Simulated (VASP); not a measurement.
Input:

```
CELL_PARAMETERS angstrom
      4.26438     0.00000     0.00000
      0.00000     4.26438     0.00000
      0.00000     0.00000     4.26438
ATOMIC_POSITIONS crystal
  Ba 0.00000 0.00000 0.00000
  Te 0.50000 0.50000 0.50000
```

Calculation: PBE GGA, VASP's PBE PAW potentials (set 64) (plane waves; VASP 6.6.1). Run with 400 eV cut-off, Gaussian smearing of 0.050 eV, potentials Ba_sv Te.

Unless said otherwise, spin-orbit coupling is left out, though it shifts the bands of the heavy elements here.

### Question
Estimate the band gap (along the path) with the smallest direct gap where there is one.

### Answer

```json
{
 "band gap (along the path)": "0.79 eV",
 "smallest direct gap (along the path)": "0.99 eV"
}
```

Total energies compare only between runs with the same potentials, cut-off and functional.

The structure was generated: BaTe was put into the CsCl type type (Pm-3m), which need not be its known phase. It was relaxed first, which changed the volume by -20 %.
